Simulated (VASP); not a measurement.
Output of a VASP run:

OUTCAR:
```
 ion  position               nearest neighbor table
   1  0.000  0.000  0.000-   2 2.45   2 2.45   2 2.45   2 2.45   2 2.50   2 2.50   2 2.50   2 2.50
  LATTYP: Found a base centered orthorhombic cell.
 ALAT       =     3.9802431323
 B/A-ratio  =     1.0304568528
 C/A-ratio  =     0.7178749048
 Subroutine PRICEL returns following result:
  LATTYP: Found a face centered orthorhombic cell.
 ALAT       =     2.8573166595
 B/A-ratio  =     1.3930003589
 C/A-ratio  =     1.4354267658
 Subroutine GETGRP returns: Found  8 space group operations
The static configuration has the point symmetry D_2h.
The dynamic configuration has the point symmetry D_2h.
The overall configuration has the point symmetry D_2h.
 Subroutine INISYM returns: Found  8 space group operations
 Subroutine IBZKPT returns following result:
 Found    301 irreducible k-points:

 Following reciprocal coordinates:
            Coordinates               Weight
  0.000000  0.000000  0.000000      1.000000
  0.083333  0.000000  0.000000      2.000000
  0.166667  0.000000  0.000000      2.000000
  0.250000  0.000000  0.000000      2.000000
  0.333333  0.000000  0.000000      2.000000
  0.416667  0.000000  0.000000      2.000000
  0.500000  0.000000  0.000000      1.000000
  0.000000  0.083333  0.000000      4.000000
  0.083333  0.083333  0.000000      8.000000
  0.166667  0.083333  0.000000      8.000000
  0.250000  0.083333  0.000000      8.000000
  0.333333  0.083333  0.000000      8.000000
  0.416667  0.083333  0.000000      8.000000
  0.500000  0.083333  0.000000      4.000000
  0.000000  0.166667  0.000000      4.000000
  0.083333  0.166667  0.000000      8.000000
  0.166667  0.166667  0.000000      8.000000
  0.250000  0.166667  0.000000      8.000000
  0.333333  0.166667  0.000000      8.000000
  0.416667  0.166667  0.000000      8.000000
  0.500000  0.166667  0.000000      4.000000
  0.000000  0.250000  0.000000      4.000000
  0.083333  0.250000  0.000000      8.000000
  0.166667  0.250000  0.000000      8.000000
  0.250000  0.250000  0.000000      8.000000
  0.333333  0.250000  0.000000      8.000000
  0.416667  0.250000  0.000000      8.000000
  0.500000  0.250000  0.000000      4.000000
  0.000000  0.333333  0.000000      4.000000
  0.083333  0.333333  0.000000      8.000000
  0.166667  0.333333  0.000000      8.000000
  0.250000  0.333333  0.000000      8.000000
  0.333333  0.333333  0.000000      8.000000
  0.416667  0.333333  0.000000      8.000000
  0.500000  0.333333  0.000000      4.000000
  0.000000  0.416667  0.000000      4.000000
  0.083333  0.416667  0.000000      8.000000
  0.166667  0.416667  0.000000      8.000000
  0.250000  0.416667  0.000000      8.000000
  0.333333  0.416667  0.000000      8.000000
   k-points           NKPTS =    301   k-points in BZ     NKDIM =    301   number of bands    NBANDS=     16
   number of dos      NEDOS =    301   number of ions     NIONS =      2
   total plane-waves  NPLWV =   8000
   dimension x,y,z NGX =    20 NGY =   20 NGZ =   20
   dimension x,y,z NGXF=    40 NGYF=   40 NGZF=   40
   ions per type =               2
   PREC   = accura    normal or accurate (medium, high low for compatibility)
   ISTART =      0    job   : 0-new  1-cont  2-samecut
   ICHARG =      2    charge: 1-file 2-atom 10-const
   ISPIN  =      2    spin polarized calculation?
   LNONCOLLINEAR =      F non collinear calculations
   LSORBIT =      F    spin-orbit coupling
   INIWAV =      1    electr: 0-lowe 1-rand  2-diag
   ENCUT  =  480.0 eV  35.28 Ry    5.94 a.u.   5.10  5.10  5.10*2*pi/ulx,y,z
   NELM   =    100;   NELMIN=  2; NELMDL= -5     # of ELM steps
   EDIFF  = 0.1E-06   stopping-criterion for ELM
   LREAL  =      F    real-space projection
   NLSPLINE    = F    spline interpolate recip. space projectors
   LMAXMIX     =    4 max onsite mixed and CHGCAR
...
```

**OSZICAR**
```
       N       E                     dE             d eps       ncg     rms          rms(c)
DAV:   1     0.222108194543E+03    0.22211E+03   -0.13845E+04 19296   0.175E+03
DAV:   2    -0.143737671285E+02   -0.23648E+03   -0.23477E+03 20168   0.488E+02
DAV:   3    -0.221609300745E+02   -0.77872E+01   -0.77195E+01 25256   0.101E+02
DAV:   4    -0.222690605772E+02   -0.10813E+00   -0.10799E+00 22976   0.120E+01
DAV:   5    -0.222715210124E+02   -0.24604E-02   -0.24603E-02 26808   0.144E+00    0.184E+01
DAV:   6    -0.190602784947E+02    0.32112E+01   -0.19202E+01 20624   0.527E+01    0.401E+00
DAV:   7    -0.190557470997E+02    0.45314E-02   -0.23524E-01 21224   0.693E+00    0.240E+00
DAV:   8    -0.190507409314E+02    0.50062E-02   -0.28470E-02 26344   0.157E+00    0.121E+00
DAV:   9    -0.190482300332E+02    0.25109E-02   -0.76949E-02 23784   0.205E+00    0.448E-01
DAV:  10    -0.190496539260E+02   -0.14239E-02   -0.43383E-03 27872   0.552E-01    0.346E-01
DAV:  11    -0.190535009985E+02   -0.38471E-02   -0.10757E-01 25752   0.204E+00    0.228E-01
DAV:  12    -0.190538869932E+02   -0.38599E-03   -0.51701E-03 23296   0.556E-01    0.997E-02
DAV:  13    -0.190539483470E+02   -0.61354E-04   -0.54852E-04 25056   0.213E-01    0.619E-02
DAV:  14    -0.190539954597E+02   -0.47113E-04   -0.47087E-04 24672   0.124E-01    0.325E-02
DAV:  15    -0.190540097677E+02   -0.14308E-04   -0.85286E-04 25040   0.173E-01    0.445E-03
DAV:  16    -0.190540106421E+02   -0.87447E-06   -0.10778E-05 20248   0.396E-02    0.390E-03
DAV:  17    -0.190540102429E+02    0.39922E-06   -0.32190E-06 26832   0.147E-02    0.451E-03
DAV:  18    -0.190540102091E+02    0.33782E-07   -0.95893E-08 10488   0.404E-03
   1 F= -.19054010E+02 E0= -.19054106E+02  d E =-.190540E+02  mag=     0.0000
```

File OUTCAR:
```
------------------------ aborting loop because EDIFF is reached ----------------------------------------
  FORCE on cell =-STRESS in cart. coord.  units (eV):
  Direction    XX          YY          ZZ          XY          YZ          ZX
  --------------------------------------------------------------------------------------
  Total        0.2179025      0.1877359      0.1877359      0.0000000     -0.4164375      0.0000000
  in kB       14.9690889     12.8967567     12.8967567      0.0000000    -28.6077038      0.0000000
  external PRESSURE =      13.5875341 kB  Pullay stress =       0.0000000 kB
  volume of cell :       23.32
      direct lattice vectors                 reciprocal lattice vectors
     2.857316659  0.000000000  0.000000000     0.349978711  0.000000000  0.000000000
     0.000000000  2.857316659  0.042859750     0.000000000  0.350057473 -0.005250862
     0.000000000  0.042859750  2.857316659     0.000000000 -0.005250862  0.350057473
 POSITION                                       TOTAL-FORCE (eV/Angst)
 -----------------------------------------------------------------------------------
      0.00000      0.00000      0.00000         0.000000     -0.000000      0.000000
      1.42866      1.45009      1.45009         0.000000      0.000000     -0.000000
 -----------------------------------------------------------------------------------
    total drift:                               -0.000000      0.000000      0.000000
  FREE ENERGIE OF THE ION-ELECTRON SYSTEM (eV)
  ---------------------------------------------------
  free  energy   TOTEN  =       -19.0540102091 eV

  energy  without entropy=      -19.0542973771  energy(sigma->0) =      -19.05410593

 total charge

# of ion       s       p       d       tot
------------------------------------------
    1        0.437   6.398   4.206  11.042
    2        0.437   6.398   4.206  11.042
--------------------------------------------------
tot          0.874  12.797   8.413  22.083

 magnetization (x)

# of ion       s       p       d       tot
------------------------------------------
    1        0.013   0.008   1.031   1.051
    2       -0.013  -0.008  -1.031  -1.051
--------------------------------------------------
tot          0.000   0.000   0.000   0.000

 reached required accuracy - stopping structural energy minimisation
```
(Selected blocks of OUTCAR.)

### POSCAR
```
Cr
1
    2.8573166595     0.0000000000     0.0000000000
    0.0000000000     2.8573166595     0.0428597499
    0.0000000000     0.0428597499     2.8573166595
Cr
2
Direct
  0.0000000000   0.0000000000   0.0000000000
  0.5000000000   0.5000000000   0.5000000000
```

### Question
Reconstruct the remaining input files.

### Answer
This is not unique; one that fits is the input of the run itself, PBE GGA, plane waves, VASP's PBE PAW potentials (set 64).

File KPOINTS:
```
Regular mesh
0
gamma
  12 12 12
0 0 0
```

### INCAR
```
ALGO  =  Normal
EDIFF  =  1E-7
EDIFFG  =  -0.01
ENCUT  =  480
GGA  =  PE
IBRION  =  2
ISIF  =  2
ISMEAR  =  1
ISPIN  =  2
LASPH  =  T
LCHARG  =  F
LMAXMIX  =  4
LORBIT  =  10
LREAL  =  F
LWAVE  =  F
MAGMOM  =  1.0 -1.0
NELM  =  100
NSW  =  30
PREC  =  Accurate
SIGMA  =  0.1
SYSTEM  =  Cr
```

POTCAR, in this order: Cr_pv (PBE.64 set). Program: vasp_std.

The compound is Cr in the bcc, AFM order structure. This cell was strained or had an atom moved on purpose.
